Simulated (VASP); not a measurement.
Calculation: PBEsol GGA, VASP's PBE PAW potentials (set 64) (plane waves; VASP).

VASP ran on this input.

File KPOINTS:
```
k-points along high-symmetry lines
15
Line-mode
Reciprocal
  0.000000   0.000000   0.000000 ! GAMMA
  0.000000   0.500000   0.000000 ! X

  0.000000   0.500000   0.000000 ! X
  0.500000   0.500000   0.000000 ! M

  0.500000   0.500000   0.000000 ! M
  0.000000   0.000000   0.000000 ! GAMMA

  0.000000   0.000000   0.000000 ! GAMMA
  0.500000   0.500000   0.500000 ! R

  0.500000   0.500000   0.500000 ! R
  0.000000   0.500000   0.000000 ! X

  0.500000   0.500000   0.500000 ! R
  0.500000   0.500000   0.000000 ! M
```

**INCAR**
```
SYSTEM = SrVO3
LWAVE = .False.
NELM = 100
ICHARG = 11   ! fixed density
LORBIT = 11   ! lm-projected
EDIFF = 1E-7   ! SCF stop (eV)
ISPIN = 2   ! spin-polarised
LMAXMIX = 4   ! l cut-off of mixed one-centre charges
GGA = PS   ! PBEsol
LASPH = .True.   ! aspherical one-centre terms
MAGMOM = -0.0 -0.1 3*0.0
ENCUT = 520
LREAL = .False.   ! projection in real space or not
ISMEAR = 0
ALGO = Normal
LCHARG = .False.
SIGMA = 0.05
PREC = Accurate
```

POSCAR:
```
SrVO3
1
    3.8145864142     0.0000000000     0.0000000000
    0.0000000000     3.8145864142     0.0000000000
   -0.0000000000    -0.0000000000     3.8145864142
Sr V O
1 1 3
Direct
  0.0000000000   0.0000000000   0.0000000000
  0.5000000000   0.5000000000   0.5000000000
  0.5000000000   0.0000000000   0.5000000000
  0.0000000000   0.5000000000   0.5000000000
  0.5000000000   0.5000000000   0.0000000000
```

POTCAR, in this order: Sr_sv V_sv O (PBE.64 set). Program: vasp_std. Read from the step before: CHGCAR.

What VASP printed:

File OSZICAR:
```
       N       E                     dE             d eps       ncg     rms          rms(c)
DAV:   1     0.411266895105E+03    0.41127E+03   -0.24649E+04  8664   0.180E+03
DAV:   2    -0.111882193052E+02   -0.42246E+03   -0.41738E+03 10080   0.482E+02
DAV:   3    -0.395103940623E+02   -0.28322E+02   -0.27235E+02 10480   0.120E+02
DAV:   4    -0.403588792048E+02   -0.84849E+00   -0.84814E+00 13104   0.192E+01
DAV:   5    -0.403741254435E+02   -0.15246E-01   -0.15245E-01 10712   0.198E+00
DAV:   6    -0.403746046869E+02   -0.47924E-03   -0.47924E-03 12088   0.258E-01
DAV:   7    -0.403746106749E+02   -0.59880E-05   -0.59875E-05 11168   0.283E-02
DAV:   8    -0.403746107462E+02   -0.71276E-07   -0.71419E-07  9240   0.330E-03
   1 F= -.40374611E+02 E0= -.40373684E+02  d E =-.185297E-02  mag=    -0.0003
```

### OUTCAR
```



 magnetization (x)

# of ion       s       p       d       tot
------------------------------------------
    1        0.000   0.000  -0.000  -0.000
    2       -0.000  -0.000  -0.000  -0.000
    3        0.000   0.000   0.000   0.000
    4        0.000   0.000   0.000   0.000
    5        0.000   0.000   0.000   0.000
--------------------------------------------------
tot         -0.000   0.000  -0.000  -0.000
```
(Selected blocks of OUTCAR.)

**OUTCAR**
```
 val. band max:        5.6696776549   @ k =   0.0714   0.0714   0.0714

 cond. band min:       5.6955100956   @ k =   0.0000   0.1071   0.0000



 spin component 1

 k-point     1 :       0.0000    0.0000    0.0000
  band No.  band energies     occupation
      1     -59.1955      1.00000
      2     -33.1612      1.00000
      3     -33.1612      1.00000
      4     -33.1612      1.00000
      5     -28.0169      1.00000
      6     -13.4528      1.00000
      7     -12.2178      1.00000
      8     -12.2178      1.00000
      9     -10.0640      1.00000
     10     -10.0640      1.00000
     11     -10.0640      1.00000
     12       1.0870      1.00000
     13       1.0870      1.00000
     14       1.0870      1.00000
     15       3.0334      1.00000
     16       3.0334      1.00000
     17       3.0334      1.00000
     18       3.9280      1.00000
     19       3.9280      1.00000
     20       3.9280      1.00000
     21       5.3712      1.00000
     22       5.3712      1.00000
     23       5.3712      1.00000
     24       7.7444      0.00000

 k-point     2 :       0.0000    0.0357    0.0000
  band No.  band energies     occupation
      1     -59.1955      1.00000
      2     -33.1617      1.00000
      3     -33.1612      1.00000
      4     -33.1612      1.00000
      5     -28.0164      1.00000
      6     -13.4527      1.00000
      7     -12.2209      1.00000
      8     -12.2169      1.00000
      9     -10.0631      1.00000
     10     -10.0631      1.00000
     11     -10.0534      1.00000
     12       1.0671      1.00000
     13       1.0858      1.00000
     14       1.0858      1.00000
     15       3.0097      1.00000
     16       3.0097      1.00000
     17       3.0193      1.00000
     18       3.8782      1.00000
     19       3.9123      1.00000
     20       3.9123      1.00000
     21       5.3729      1.00000
     22       5.4128      1.00000
     23       5.4128      1.00000
...
```

SrVO3 is a metal here: bands 22 and 23 are filled at Γ and empty further towards X. The "val. band max" and "cond. band min" lines only give the sampled levels on either side of this run's Fermi level, not the edges of a gap. That Fermi level and the occupations come from filling the points on the path alone, which don't sample the zone evenly. The metal's true Fermi level has to be taken from the self-consistent run on a uniform mesh.

The density is held fixed in this step, so its total energy and stress have no physical meaning.

The structure comes from a measured SrVO3 entry (Pm-3m) of the Crystallography Open Database, whose conditions weren't checked. It was relaxed first.
